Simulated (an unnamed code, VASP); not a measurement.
# Cross-check of Al2O3 (amorphous alumina) between VASP and the unnamed code, part 4 of 4

One calculation is typed for both programs; each brings its own data sets. How far apart do they land? The structure shown is the start of the unnamed-code relaxation below; VASP solves that cell, so the two are compared at the walk's first step.

VASP 6.6.1 and the unnamed code.

So far. Step 6 (VASP: single point, PBE, start cell, pair 2): The run ends at a pressure of 1.57 GPa, with forces up to 4.1 eV/Å.

## Step 9: VASP: single point, PBE, start cell, pair 3

Level of this step: PBE; plane waves and PAW (Al, O) (VASP).

The same cell, functional and mesh now go to VASP, with its own data sets.

INCAR

```
SYSTEM = Al2O3
PREC = Accurate
ENCUT = 520
EDIFF = 1E-06
NELM = 120
ISMEAR = 0
SIGMA = 0.01
LREAL = Auto
ALGO = Normal
GGA = PE
NBANDS = 232
LORBIT = 11
LWAVE = .FALSE.
LCHARG = .FALSE.
ISIF = 2
LASPH = .TRUE.
GGA_COMPAT = .FALSE.
EFERMI = MIDGAP
NCORE = 2
```

POSCAR

```
Al2O3
1.0
    9.4078000000      0.0000000000      0.0000000000
    0.0000000000      9.4078000000      0.0000000000
    0.0000000000      0.0000000000      9.4078000000
Al O
30 45
Direct
    0.0920937945      0.3782605923      0.4591509173
    0.3346159570      0.1298496992      0.1391823806
    0.4629243819      0.0798592657      0.7229426646
    0.2697761432      0.8439698973      0.6671060184
    0.0340568464      0.6400858862      0.5848444907
    0.5653606582      0.2731882055      0.9485426986
    0.3722017900      0.5389782946      0.6280533175
    0.0245753524      0.2121643742      0.1659792938
    0.6016603244      0.9713004103      0.4341184974
    0.8420034440      0.1626203788      0.4508492953
    0.7689576734      0.4331618444      0.0967282468
    0.8712982844      0.7781521716      0.1197198070
    0.0364378494      0.0115755012      0.9776674674
    0.8918982121      0.9235315377      0.6673504964
    0.2534492655      0.5367673633      0.2037139395
    0.3240396267      0.1284147197      0.4260507239
    0.5162524714      0.3865303259      0.3385807521
    0.1140224069      0.1507047344      0.6627585620
    0.1130232360      0.8478815451      0.3573098918
    0.7451476434      0.0620548906      0.1554879993
    0.9619252110      0.3645273071      0.8159718531
    0.5450158379      0.8915686983      0.0047088586
    0.8240608856      0.6200599503      0.8336805629
    0.1331979847      0.6667339867      0.9394863836
    0.6124598737      0.7440528072      0.6345054104
    0.4301855907      0.7480494908      0.2359106274
    0.5158272922      0.5861944344      0.9190671570
    0.6241735581      0.3666319437      0.6549246370
    0.7767278216      0.4835349391      0.4435468441
    0.2807351347      0.3976381301      0.9163247518
    0.9814090436      0.0263185867      0.8055230766
    0.4629668998      0.0567614107      0.5328025681
    0.0098641553      0.5431875678      0.8377835413
    0.7164161653      0.8846595378      0.0796041583
    0.7060949425      0.8902506431      0.5911052531
    0.4381045515      0.9839601182      0.1192202215
    0.9112332320      0.7361763643      0.6973149939
    0.1323582559      0.8041943919      0.5335360020
    0.5459618614      0.2369204277      0.7693403346
    0.4054826846      0.4913582347      0.7977210400
    0.9326728885      0.3327451689      0.0423053211
    0.1628861158      0.1140436659      0.0787325411
    0.6524373392      0.6893428857      0.8202661621
    0.0342800655      0.8092540233      0.0084504347
    0.5297306490      0.9623503901      0.8355619805
    0.7715512660      0.4336082825      0.7873360403
    0.9160909033      0.0613958630      0.1111737069
    0.2315950594      0.5416781819      0.0277429367
    0.6628329684      0.1758965964      0.0493739238
    0.2702544697      0.0249473841      0.6991220051
    0.4286974638      0.5299432386      0.2704245413
    0.2164586832      0.0063245392      0.3347647697
    0.1640978762      0.2822126321      0.8356470163
    0.6780543804      0.5745976743      0.5656901720
    0.6040094390      0.4356810306      0.0032845086
    0.2262271732      0.7524394651      0.8145049852
    0.9531665214      0.2491655860      0.3458087970
    0.9880737261      0.3027700419      0.6500138183
    0.1655860031      0.4051425413      0.2760687940
    0.4222453709      0.2192223474      0.2923212653
    0.9494249453      0.8081910755      0.2873147814
    0.7005250962      0.4464805799      0.2826484407
    0.2038308638      0.2278747422      0.5184952911
    0.2476987181      0.7201896299      0.2613150790
    0.7198813750      0.0732477306      0.3441505984
    0.4736920428      0.4127638768      0.5269563554
    0.7267054997      0.2972852314      0.5150619699
    0.3867110270      0.2780033589      0.0118093497
    0.4840451540      0.7162567231      0.0488530794
    0.8199366483      0.6135121920      0.0556878335
    0.4203852123      0.7229958120      0.6252365059
    0.1999085865      0.5348221688      0.5744063437
    0.9518697251      0.0318778035      0.5413805566
    0.5306873020      0.8296838793      0.3539828653
    0.9553668233      0.5262654393      0.4691532558
```

KPOINTS

```
Automatic mesh
0
Gamma
1 1 1
0 0 0
```

PAW data sets: Al and O (PBE family, release 64).

Launch:

```sh
mpirun -np 8 vasp_gam
```

Numbers of over 12 decimals in the logs are rounded to 6 here.

What it wrote:

```text
[... set-up lines as in an earlier step ...]
 entering main loop
       N       E                     dE             d eps       ncg     rms          rms(c)
DAV:   1     0.297595130722E+04    0.29760E+04   -0.21269E+05   480   0.153E+03
DAV:   2    -0.374650319329E+03   -0.33506E+04   -0.32397E+04   568   0.359E+02
DAV:   3    -0.622918026204E+03   -0.24827E+03   -0.24660E+03   544   0.103E+02
DAV:   4    -0.626950105299E+03   -0.40321E+01   -0.40170E+01   544   0.145E+01
[...]
DAV:  16    -0.542052649286E+03   -0.27784E-05   -0.15884E-05   560   0.138E-02    0.567E-03
DAV:  17    -0.542052650107E+03   -0.82028E-06   -0.10106E-05   536   0.897E-03    0.493E-03
DAV:  18    -0.542052649853E+03    0.25414E-06   -0.18082E-06   368   0.434E-03
   1 F= -.54205265E+03 E0= -.54205265E+03  d E =0.000000E+00
```

Parts of OUTCAR (step 9):

```text
  FREE ENERGIE OF THE ION-ELECTRON SYSTEM (eV)
  ---------------------------------------------------
  free  energy   TOTEN  =      -542.0526498526 eV

  energy  without entropy=     -542.0526498526  energy(sigma->0) =     -542.05264985

[... 1 part as in an earlier step ...]

[... 1 further part left out ...]
[key lines of the parts left out:]
E-fermi :   5.7710
```

The run ends at a pressure of 5.96 GPa, with forces up to 3.7 eV/Å.

## Step 10: Differences

Forces on 7 of the 75 atoms, those with the largest forces and the largest differences (eV/Å; atoms numbered as in POSCAR):

```
atom         unnamed x, y, z            VASP x, y, z
 Al5     2.432, 1.068, 1.637     2.444, 1.083, 1.648
 Al7   -0.863, 0.726, -3.146   -0.845, 0.716, -3.162
Al15     1.155, 1.301, 3.304     1.182, 1.349, 3.285
 O55     0.131, 3.501, 0.361     0.150, 3.567, 0.363
 O57    2.194, 1.332, -2.129    2.240, 1.361, -2.172
 O58  -0.103, -1.425, -2.845  -0.107, -1.433, -2.890
 O59   -2.114, -2.490, 1.259   -2.160, -2.548, 1.291
```

The forces differ by 20 meV/Å r.m.s., which is 1.7 % of the r.m.s. force of 1.165 eV/Å (both taken over all components).

## Step 11: Results

| Quantity | Value |
| --- | --- |
| r.m.s. force difference (single point, PBE, start cell, pair 1) | 2.2 % of the r.m.s. force |
| r.m.s. force difference (single point, PBE, start cell, pair 2) | 1.7 % of the r.m.s. force |
| r.m.s. force difference (single point, PBE, start cell, pair 3) | 1.7 % of the r.m.s. force |

In words: The r.m.s. force difference is 2.2 % of the r.m.s. force (single point, PBE, start cell, pair 1), within the 3 % picked in this series as the mark of a large difference. 3 further pairs of this series are not shown here. Such differences can come from data sets, numerical settings and the points named under the comparisons, not from the functional's error against experiment.

[Lines on the potential files, build, host, timing and source positions are cut from VASP's logs without a mark.]

[Logs are printed without paths, hosts, clocks, repeated set-up lines and the standing remarks that a program may print on its own settings, such as how far it seeks lower states.]

[Hosts, paths, dates, database ids (printed as entryN), source tags and the programs' standing remarks are cut or masked in the printed files.]

[VASP runs that did not converge can be left out without a line of their own.]
